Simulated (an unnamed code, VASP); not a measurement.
# TiS2 (bilayer of 1T-TiS2 monolayer) in two plane-wave programs

Wanted: the spread between two codes on one cell, functional and k mesh.

Calculated with the unnamed code; plane waves, with VASP 6.6.1 beside it; single point at PBE with D3(BJ) and band structure at PBE with D3(BJ).

### Step 1. The structure

The cell holds 6 atoms: 2 Ti and 4 S. Its edges and angles: a = 3.358 Å, b = 3.358 Å, c = 25.845 Å, α = 90.0°, β = 90.0°, γ = 120.0°. As first built, before any earlier steps moved the atoms (in the runner's words): upper sheet turned by 180 degrees, shifted by (0.00, 0.00). Vacuum lies along c.

### Step 2. The unnamed code: single point, PBE with D3(BJ)

The unnamed code runs on its default PAW (the set named soft_2) files.

With cell and atoms fixed, the geometry can't cause a difference; cores, projectors, grids and the points listed under the comparison can.

The input, input.yaml:

```yaml
crystal:
  lattice:
    - [3.3581736348, 0.0, 0.0]
    - [-1.6790868174, 2.908263678, 0.0]
    - [0.0, 0.0, 25.845171036]
  atoms:
    - { symbol: Ti, position: [0.0, 0.0, 0.38445452] }
    - { symbol: Ti, position: [0.0, 0.0, 0.61554548] }
    - { symbol: S, position: [0.33333333, 0.66666667, 0.32888155] }
    - { symbol: S, position: [0.66666667, 0.33333333, 0.44002748] }
    - { symbol: S, position: [0.66666667, 0.33333333, 0.55997252] }
    - { symbol: S, position: [0.33333333, 0.66666667, 0.67111845] }
hamiltonian:
  xc: pbe
  pseudopotentials: { kind: paw }
  dispersion: d3bj
kpoints:
  mp_grid: { grid: [12, 12, 1] }
scf:
  occupations: { method: gaussian, width: 0.03 }
  n_extra_bands: 5
efield:
  axis: 3
  dipole_correction: true
  ramp_width: 0.04
output:
  forces: true
  eigenvalues: true
```

On the command line:

```
dft run input.yaml --threads 4 --pin off --max-ram 9216MiB --backend cpu --events-out ev --progress --plain --runs-dir out
```

Numbers of over 12 decimals in the logs are rounded to 6 here.

Log:

```text
scf.n_extra_bands = 5 over 24 filled bands (N_el = 48.0): the run solves 29 bands
Engine: dft, x86_64-unknown-linux-gnu
Pseudopotentials: kind: paw
Pseudopotential: Ti, paw, valence charge 12, recommended cutoff 420 eV (normal), Ti.paw
Pseudopotential: S, paw, valence charge 6, recommended cutoff 420 eV (normal), S.paw
Functional definition: PBE
  parameter kappa = 0.804
  parameter beta = 0.066725
  exchange = pbe_x(kappa = kappa, mu = beta*pi^2/3)
  correlation = pbe_c(beta = beta)
Crystal: 6 atoms, lattice volume = 252.416 Å³
Basis set: ecut = 420 eV, 4995 PW (Γ), exchange–correlation on 48×48×360 points (8 copies of the dense FFT grid, shifted against one another)
Bands: 29, of which v1, the nominal top of the filled ones, is band 24 counted from 1 (23 counted from 0)
Symmetry: 6 space group operations
k-points: 19 of 144 (time reversal used)
Non-local potential: Ti, projectors of the file, l = 0: 3, l = 1: 2, l = 2: 3, l = 3: 1
Non-local potential: S, projectors of the file, l = 0: 2, l = 1: 2, l = 2: 2
PAW form: soft (Blöchl's): semilocal exchange-correlation on the pseudo side does not see the compensation charge
PAW one-centre angular grid: Ti, 590 points (default); XC on 64 Gauss nodes
PAW one-centre angular grid: S, 110 points (default); XC on 64 Gauss nodes
Initial density: superposition of atomic densities (neutral atoms: chi_scale 0, normalization atom), corrected by the library's trained network
Initial wavefunctions: pseudopotential atomic-orbital guess
Functional: x = pbe(κ = 0.804, μ = 0.219515), c = pbe(β = 0.066725)
SCF iter   1: F=—  HF=-8617.234956 eV  |F-HF|=—  |Δ(HF+E_count)|=         —  Δρ=2.14e-3  dr2=2.61e-2  ethr=1.77e-3  p=0.000 e·Å  D=1.48e-13 V/Å  ΔV_dip=-0.00 eV  dr2_dipole=9.53e-7  V_vac-E_F(+/−)=5.84/5.84 eV  ⟨swp⟩=7.3  Hψ=2654  notcnv=0
efield: sawtooth ramp at fractional position 0.9800 (placed from the atoms, in the widest stretch of the axis that holds none; the zero of the levels goes with the place), width 0.0400; the density the first Hamiltonian is built on has a dipole p = 0.000 e·Å; the dipole correction subtracts the counter field D = 1.48e-13 V/Å, which shifts the + side's vacuum level by -0.00 eV against the − side's; the planar-averaged density in the ramp window peaks in size at 2.4e-5 e/Å³
preconditioner: auto → LDOS  [insulator: Δε(μ)=0.052 eV  Ē_g=6.532 eV  σ=0.030 eV  W_gap=0.75  n_scr=16 (ndim 8)  ℏωp=13.2 eV  f_vac=0.529  D(μ)=1.31/eV (n_scr^D=6)  ε∞_Penn≈5.1  β→1.0]
SCF iter   2: F=—  HF=-8617.239514 eV  |F-HF|=—  |Δ(HF+E_count)|=   4.56e-3  Δρ=2.88e-3  dr2=5.32e-2  ethr=5.44e-5  p=0.000 e·Å  D=5.49e-5 V/Å  ΔV_dip=-0.00 eV  dr2_dipole=9.90e-7  V_vac-E_F(+/−)=5.95/5.96 eV  ⟨swp⟩=3.5  Hψ=1333  notcnv=0  defer=17
SCF iter   3: F=—  HF=-8617.234325 eV  |F-HF|=—  |Δ(HF+E_count)|=   5.19e-3  Δρ=9.29e-4  dr2=4.13e-3  ethr=5.44e-5  p=0.000 e·Å  D=1.50e-5 V/Å  ΔV_dip=-0.00 eV  dr2_dipole=3.23e-8  V_vac-E_F(+/−)=5.83/5.83 eV  ⟨swp⟩=2.4  Hψ=849  notcnv=0  defer=17
SCF iter   4: F=—  HF=-8617.233837 eV  |F-HF|=—  |Δ(HF+E_count)|=   4.88e-4  Δρ=1.96e-4  dr2=8.14e-4  ethr=8.60e-6  p=0.000 e·Å  D=1.64e-5 V/Å  ΔV_dip=-0.00 eV  dr2_dipole=6.33e-8  V_vac-E_F(+/−)=5.83/5.83 eV  ⟨swp⟩=2.0  Hψ=779  notcnv=0  defer=17
SCF iter   5: F=—  HF=-8617.233766 eV  |F-HF|=—  |Δ(HF+E_count)|=   7.15e-5  Δρ=5.64e-5  dr2=1.71e-5  ethr=1.70e-6  p=0.000 e·Å  D=1.28e-5 V/Å  ΔV_dip=-0.00 eV  dr2_dipole=4.53e-8  V_vac-E_F(+/−)=5.84/5.84 eV  ⟨swp⟩=2.1  Hψ=730  notcnv=0  defer=17
SCF iter   6: F=—  HF=-8617.233652 eV  |F-HF|=—  |Δ(HF+E_count)|=   1.14e-4  Δρ=1.63e-5  dr2=7.03e-7  ethr=3.57e-8  p=0.000 e·Å  D=7.36e-6 V/Å  ΔV_dip=-0.00 eV  dr2_dipole=1.59e-8  V_vac-E_F(+/−)=5.84/5.84 eV  ⟨swp⟩=2.6  Hψ=840  notcnv=0  defer=17
SCF iter   7: F=-8617.233653 eV  HF=-8617.233653 eV  |F-HF|=1.94e-7  |Δ(HF+E_count)|=   1.22e-6  Δρ=4.66e-6  dr2=6.47e-8  ethr=2.08e-10  p=0.000 e·Å  D=5.16e-6 V/Å  ΔV_dip=-0.00 eV  dr2_dipole=9.17e-9  V_vac-E_F(+/−)=5.84/5.84 eV  ⟨swp⟩=10.5  Hψ=2758  notcnv=0
SCF 1 converged in 7 iterations: F = -8617.233653 eV  dr2 = 6.47e-8
  greatest PAW one-centre occupation: 0.999 electrons in one spin orbital (limit 2), on the Ti atom at site 1 (counted from 0), in its partial waves of l = 0
SCF converged after 7 iterations
Free energy (F): -8617.233653 eV
Harris-Foulkes:  -8617.233653 eV  (|F-HF|=1.94e-7)
Internal energy: -8617.233059 eV  (E = F + TS)
E sigma→0 (E₀):  -8617.233356 eV
Entropy (-TS):   -0.000594 eV (-0.099 meV/atom)
Fermi energy:    0.342175 eV
Dipole field:    D = -0.000110 V/Å  (p = -0.000153 e·Å, saw-weighted, corrected)
Work function:   Φ+ = 5.8394 eV   Φ− = 5.8366 eV
Levels:          The Fermi level and band energies are counted from a zero that moves with the ramp; work functions are not
--- Per-component energies (eV) ---
  E_band       = -784.931720
  E_kinetic    = 972.825745
  E_local      = -33368.703341  (includes V_loc(G=0)·N_el)
  E_nonlocal   = 125.685459
  E_hartree    = 16219.566501
  E_xc         = -585.586634
  E_vxc        = -596.489776  (∫ρ·V_xc dr)
  E_paw        = -4493.859212  (= ΣΔE_a)
  E_vpaw       = -357.396390  (= ΣTr[D̂ρ^β])
  E_aug_tail   = 0.000274  (compensation charges beyond the density's cutoff)
  E_efield     = 0.000000  (sawtooth field / dipole correction)
  E_vefield    = 0.000000  (∫n·V_field dr)
  E_ewald      = 12514.793107
  E_disp       = -1.954959  (pairwise vdW)
  E_smearing   = -0.000594  (= −TS)
  E_closure    = -0.000000  (closes the sum)
  Σ components = -8617.233653   (vs F -8617.233653, Δ=0.00e0)
--- Forces (eV/Å), atoms counted from 1 ---
  atom   1  Ti     0.00000000     0.00000000     0.13445150
  atom   2  Ti    -0.00000000     0.00000000    -0.13451074
  atom   3  S      0.00000000    -0.00000000    -0.02429594
  atom   4  S      0.00000000     0.00000000    -0.20851704
  atom   5  S      0.00000000     0.00000000     0.20856314
  atom   6  S      0.00000000    -0.00000000     0.02432242
  max |Σ_I F_I| component: 1.33e-5 eV/Å
--- Band table (eV; the first three rows and the last of 19) ---
  k-point 0: bands = [... 20 lower, 0.4489, 0.4489, 0.5627, 0.5627, 0.9283, 0.9283, 0.9331, 0.9331, ... 1 higher]
  k-point 1: bands = [... 20 lower, -0.2763, -0.1761, 0.0497, 0.1293, 1.0535, 1.1342, 1.3094, 1.3507, ... 1 higher]
  k-point 2: bands = [... 20 lower, -1.0510, -0.4432, -0.3681, -0.1527, 0.9434, 1.0852, 1.7343, 1.7849, ... 1 higher]
  k-point 18: bands = [... 20 lower, -2.2421, -2.0527, -2.0326, -1.4581, 1.7014, 1.7057, 1.9900, 2.0371, ... 1 higher]
```

It took 4 s on 4 threads of Intel Xeon Platinum 8259CL at 2.50GHz (Skylake/Cascade Lake), shared host; peak memory 0.58 GiB; 14 s of CPU time.

### Step 3. VASP: single point, PBE with D3(BJ)

The same cell, functional, mesh and smearing now go to VASP, with its own data sets and cutoff.

Lines of VASP's logs that name or quote its potential files are left out.

The input, INCAR:

```
SYSTEM = TiS2
PREC = Normal
ENCUT = 350
EDIFF = 1E-05
NELM = 120
ISMEAR = 0
SIGMA = 0.03
LREAL = .FALSE.
ALGO = Fast
GGA = PE
IVDW = 12
NBANDS = 22
LASPH = .TRUE.
LORBIT = 11
LWAVE = .FALSE.
LCHARG = .FALSE.
KPAR = 4
IDIPOL = 3
LDIPOL = .TRUE.
DIPOL = 0.5 0.5 0.5
```

The input, POSCAR:

```
TiS2
1.0
    3.3581736348      0.0000000000      0.0000000000
   -1.6790868174      2.9082636780      0.0000000000
    0.0000000000      0.0000000000     25.8451710360
Ti S
2 4
Direct
    0.0000000000      0.0000000000      0.3844545200
    0.0000000000      0.0000000000      0.6155454800
    0.3333333300      0.6666666700      0.3288815500
    0.6666666700      0.3333333300      0.4400274800
    0.6666666700      0.3333333300      0.5599725200
    0.3333333300      0.6666666700      0.6711184500
```

The input, KPOINTS:

```
Automatic mesh
0
Gamma
12 12 1
0 0 0
```

PAW data sets: Ti and S (PBE family, release 64).

On the command line:

```
mpirun -np 4 vasp_std
```

Log:

```text
[banner, memory and clock lines left out]
running    4 mpi-ranks, on    1 nodes
 distrk:  each k-point on    1 cores,    4 groups
 distr:  one band on    1 cores,    1 groups

 POSCAR found type information on POSCAR TiS
 POSCAR found :  2 types and       6 ions
 LDA part: xc-table for (Slater+PW92), standard interpolation
 POSCAR, INCAR and KPOINTS ok, starting setup
 FFT: planning ... GRIDC
 FFT: planning ... GRID_SOFT
 FFT: planning ... GRID
 WAVECAR not read
 entering main loop
       N       E                     dE             d eps       ncg     rms          rms(c)
DAV:   1     0.241244752773E+03    0.24124E+03   -0.89899E+03   836   0.833E+02
DAV:   2    -0.337530892254E+01   -0.24462E+03   -0.23570E+03  1198   0.216E+02
DAV:   3    -0.453512594394E+02   -0.41976E+02   -0.40477E+02  1126   0.979E+01
DAV:   4    -0.468601016058E+02   -0.15088E+01   -0.15033E+01  1026   0.215E+01
DAV:   5    -0.469045389757E+02   -0.44437E-01   -0.44402E-01  1078   0.396E+00    0.261E+01
RMM:   6    -0.407264403412E+02    0.61781E+01   -0.49681E+01   873   0.411E+01    0.877E+00
RMM:   7    -0.399721138104E+02    0.75433E+00   -0.12379E+01   836   0.269E+01    0.115E+01
RMM:   8    -0.395162139045E+02    0.45590E+00   -0.73709E+00   851   0.190E+01    0.544E+00
RMM:   9    -0.394177469232E+02    0.98467E-01   -0.12745E+00   852   0.963E+00    0.221E+00
RMM:  10    -0.394399134387E+02   -0.22167E-01   -0.48905E-01  1037   0.292E+00    0.136E+00
RMM:  11    -0.394410236677E+02   -0.11102E-02   -0.66605E-02  1017   0.135E+00    0.320E-01
RMM:  12    -0.394438058273E+02   -0.27822E-02   -0.20507E-02  1081   0.702E-01    0.318E-01
RMM:  13    -0.394430244750E+02    0.78135E-03   -0.29595E-03  1077   0.283E-01    0.235E-01
RMM:  14    -0.394427016554E+02    0.32282E-03   -0.52494E-03  1048   0.301E-01    0.138E-01
RMM:  15    -0.394427775869E+02   -0.75932E-04   -0.63553E-04  1030   0.171E-01    0.584E-02
RMM:  16    -0.394429418397E+02   -0.16425E-03   -0.34813E-04  1101   0.884E-02    0.309E-02
RMM:  17    -0.394429512263E+02   -0.93866E-05   -0.15005E-04   970   0.628E-02    0.242E-02
RMM:  18    -0.394430776020E+02   -0.12638E-03   -0.20902E-04   955   0.572E-02    0.277E-02
RMM:  19    -0.394430767425E+02    0.85943E-06   -0.19710E-05   606   0.313E-02
   1 F= -.41397797E+02 E0= -.41397500E+02  d E =-.594932E-03
```

Hardware: 4 MPI ranks of Intel Xeon 6975P-C (Granite Rapids), shared host.

Parts of OUTCAR (step 3):

```text
ion  position               nearest neighbor table
   1  0.000  0.000  0.384-   4 2.41   4 2.41   4 2.41   3 2.41   3 2.41   3 2.41
   2  0.000  0.000  0.616-   5 2.41   5 2.41   5 2.41   6 2.41   6 2.41   6 2.41
   3  0.333  0.667  0.329-   1 2.41   1 2.41   1 2.41
   4  0.667  0.333  0.440-   1 2.41   1 2.41   1 2.41
   5  0.667  0.333  0.560-   2 2.41   2 2.41   2 2.41
   6  0.333  0.667  0.671-   2 2.41   2 2.41   2 2.41

  LATTYP: Found a hexagonal cell.
 ALAT       =     3.3581736348
 C/A-ratio  =     7.6961985432

 Subroutine GETGRP returns: Found 12 space group operations
 (whereof 12 operations were pure point group operations)

The static configuration has the point symmetry D_3h.

 Found     19 irreducible k-points:

   k-points           NKPTS =     19   k-points in BZ     NKDIM =     19   number of bands    NBANDS=     22

   dimension x,y,z NGX =    16 NGY =   16 NGZ =  120
   dimension x,y,z NGXF=    32 NGYF=   32 NGZF=  240

   ENCUT  =  350.0 eV  25.72 Ry    5.07 a.u.   5.12  5.12 39.42*2*pi/ulx,y,z

   NELECT =      32.0000    total number of electrons

 k-points in reciprocal lattice and weights: Automatic mesh
   0.00000000  0.00000000  0.00000000       0.007
   0.08333333  0.00000000  0.00000000       0.042
   0.16666667  0.00000000  0.00000000       0.042
   0.25000000 -0.00000000  0.00000000       0.042
   0.33333333  0.00000000  0.00000000       0.042
   0.41666667 -0.00000000  0.00000000       0.042
   0.50000000 -0.00000000  0.00000000       0.021
   0.08333333  0.08333333  0.00000000       0.042
   0.16666667  0.08333333  0.00000000       0.083
[...]
0.33333333  0.25000000  0.00000000       0.083
   0.33333333  0.33333333  0.00000000       0.014

 dipolmoment           0.000000      0.000000      0.000000 electrons x Angstroem

 average (electrostatic) potential at core
       1 -31.9258       2 -31.9258       3 -92.5666       4 -92.6667       5 -92.6667
       6 -92.5666

 E-fermi :  -1.5042

 k-point     1 :       0.0000    0.0000    0.0000
  band No.  band energies     occupation
    ...
      8      -4.1093      2.00000
      9      -4.0792      2.00000
     10      -4.0792      2.00000
     11      -3.4402      2.00000
     12      -2.2934      2.00000
     13      -1.3315      0.00000
     14      -1.3315      0.00000
     15      -1.2158      0.00000
     16      -1.2158      0.00000
     17      -0.9386      0.00000
    ...

 k-point     2 :       0.0833    0.0000    0.0000
  band No.  band energies     occupation
    ...
     12      -2.1337      2.00000
     13      -2.0717      2.00000
     14      -1.9716      2.00000
     15      -1.7511      2.00000
     16      -1.6737      2.00000
     17      -0.8063      0.00000
     18      -0.7209      0.00000
     19      -0.5406      0.00000
     20      -0.4958      0.00000
     21      -0.3260      0.00000
    ...

 k-point     3 :       0.1667    0.0000    0.0000
  band No.  band energies     occupation
    ...
     12      -3.1321      2.00000
     13      -2.8504      2.00000
     14      -2.2446      2.00000
     15      -2.1704      2.00000
     16      -1.9543      2.00000
     17      -0.9143      0.00000
     18      -0.7721      0.00000
     19      -0.1248      0.00000
     20      -0.0722      0.00000
     21      -0.0124      0.00000
    ...

 Edisp (eV)   -1.95472

  Total      -0.22970    -0.22970     0.03655     0.00000     0.00000     0.00000
  in kB      -1.45801    -1.45801     0.23203     0.00000     0.00000     0.00000
  external pressure =       -0.89 kB  Pullay stress =        0.00 kB

  energy-cutoff  :      350.00
  volume of cell :      252.42
      direct lattice vectors                 reciprocal lattice vectors
     3.358173635  0.000000000  0.000000000     0.297780910  0.171923888  0.000000000
    -1.679086817  2.908263678  0.000000000     0.000000000  0.343847777  0.000000000
     0.000000000  0.000000000 25.845171036     0.000000000  0.000000000  0.038691947

 POSITION                                       TOTAL-FORCE (eV/Angst)
 -----------------------------------------------------------------------------------
      0.00000      0.00000      9.93629        -0.000000     -0.000000      0.136331
      0.00000      0.00000     15.90888        -0.000000     -0.000000     -0.136331
     -0.00000      1.93884      8.50000        -0.000000     -0.000000     -0.026428
      1.67909      0.96942     11.37259         0.000000      0.000000     -0.204745
      1.67909      0.96942     14.47259        -0.000000      0.000000      0.204745
     -0.00000      1.93884     17.34517         0.000000      0.000000      0.026428
 -----------------------------------------------------------------------------------
    total drift:                               -0.000002      0.000001      0.000000

  FREE ENERGIE OF THE ION-ELECTRON SYSTEM (eV)
  ---------------------------------------------------
  free  energy   TOTEN  =       -41.3977970193 eV

  energy  without entropy=      -41.3972020878  energy(sigma->0) =      -41.39749955

 vacuum level on the upper side and lower side of the slab         3.993         3.993

 total charge
# of ion       s       p       d       tot
------------------------------------------
    1        0.458   0.806   2.466   3.730
    2        0.458   0.806   2.466   3.730
    3        1.359   2.367   0.000   3.726
    4        1.361   2.367   0.000   3.728
    5        1.361   2.367   0.000   3.728
    6        1.359   2.367   0.000   3.726
--------------------------------------------------
tot          6.358  11.080   4.931  22.369

[... 3 further parts left out ...]
```

This run has no spin polarisation, so a moment on Ti, if there is one, isn't seen. The data set Ti keeps the semicore shell frozen, which is cheaper and a little less accurate.

### Step 4. Side by side

Known differences besides the potentials themselves: the data sets hold 48 valence electrons in the unnamed code (default PAW (the set named soft_2) files) and 32 in VASP; the cutoff is 420 eV in the unnamed code and 350 eV in VASP (PREC = Normal). Total energies have different zeros and are not compared.

Forces (eV/Å; atoms numbered as in POSCAR):

| atom | unnamed code x, y, z | VASP x, y, z |
| --- | --- | --- |
| Ti1 | 0.000, 0.000, 0.134 | 0.000, 0.000, 0.136 |
| Ti2 | 0.000, 0.000, -0.135 | 0.000, 0.000, -0.136 |
| S3 | 0.000, 0.000, -0.024 | 0.000, 0.000, -0.026 |
| S4 | 0.000, 0.000, -0.209 | 0.000, 0.000, -0.205 |
| S5 | 0.000, 0.000, 0.209 | 0.000, 0.000, 0.205 |
| S6 | 0.000, 0.000, 0.024 | 0.000, 0.000, 0.026 |

The forces differ by 1.6 meV/Å r.m.s., which is 1.9 % of the r.m.s. force of 0.08 eV/Å (both taken over all components).

(Continued in part 2 of 2.)

[Lines on the potential files, build, host, timing and source positions are cut from VASP's logs without a mark.]

[Logs are printed without paths, hosts, clocks, repeated set-up lines and the standing remarks that a program may print on its own settings, such as how far it seeks lower states.]

[Hosts, paths, dates, database ids (printed as entryN), source tags and the programs' standing remarks are cut or masked in the printed files.]
